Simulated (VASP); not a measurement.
VASP input:

**KPOINTS**
```
Automatic mesh
0
Gamma
8 8 8
0 0 0
```

**INCAR**
```
SYSTEM = PdIn
PREC = Accurate
ENCUT = 400
EDIFF = 1E-6
NELM = 100
ALGO = Normal
LREAL = .FALSE.
LASPH = .TRUE.
ISMEAR = 1
SIGMA = 0.1
GGA = PE
LMAXMIX = 4
LWAVE = .FALSE.
LCHARG = .FALSE.
ISIF = 2
LSORBIT = .TRUE.
MAGMOM = 0 0 0 0 0 0
GGA_COMPAT = .FALSE.
```

### POSCAR
```
PdIn
1
    3.3150000000     0.0000000000     0.0000000000
    0.0000000000     3.3150000000     0.0000000000
    0.0000000000     0.0000000000     3.3150000000
In Pd
1 1
Direct
  0.5000000000   0.5000000000   0.5000000000
  0.0000000000   0.0000000000   0.0000000000
```

POTCAR, in this order: In_d Pd (PBE.64 set). Program: vasp_std.

Output

### standard output
```
 POSCAR found type information on POSCAR InPd
 POSCAR found :  2 types and       2 ions
 Reading from existing POTCAR

 -----------------------------------------------------------------------------
|                                                                             |
|     EEEEEEE  RRRRRR   RRRRRR   OOOOOOO  RRRRRR      ###     ###     ###     |
|     E        R     R  R     R  O     O  R     R     ###     ###     ###     |
|     E        R     R  R     R  O     O  R     R     ###     ###     ###     |
|     EEEEE    RRRRRR   RRRRRR   O     O  RRRRRR       #       #       #      |
|     E        R   R    R   R    O     O  R   R                               |
|     E        R    R   R    R   O     O  R    R      ###     ###     ###     |
|     EEEEEEE  R     R  R     R  OOOOOOO  R     R     ###     ###     ###     |
|                                                                             |
|     ERROR: Noncollinear calculations require that VASP is compiled          |
|     without the flag -DNGXhalf and-DNGZhalf.                                |
|     You probably tried to run a noncollinear calculation                    |
|     (LNONCOLLINEAR=T) with the executable vasp_std. Use vasp_ncl            |
|     instead!                                                                |
|                                                                             |
|       ---->  I REFUSE TO CONTINUE WITH THIS SICK JOB ... BYE!!! <----       |
|                                                                             |
 -----------------------------------------------------------------------------
```

Problem. From input and log, find the fault in this run and mend it.

Solution. The cause: LSORBIT needs the non-collinear program vasp_ncl. VASP stops with an error: ERROR: Noncollinear calculations require that VASP is compiled without the flag -DNGXhalf and-DNGZhalf. You probably tried to run a noncollinear calculation (LNONCOLLINEAR=T) with the executable vasp_std. Use vasp_ncl instead! ----> I REFUSE TO CONTINUE WITH THIS SICK JOB ... BYE!!! <---- To mend it, run vasp_ncl.

The mended run (PBE GGA with spin-orbit coupling, plane waves, VASP's PBE PAW potentials (set 64)) converges, and its OSZICAR ends with
```
   1 F= -.88095714E+01 E0= -.88087248E+01  d E =-.253989E-02  mag=    -0.0000     0.0000     0.0000
```

The compound is PdIn in the CsCl type structure. The cell was not relaxed at this level.
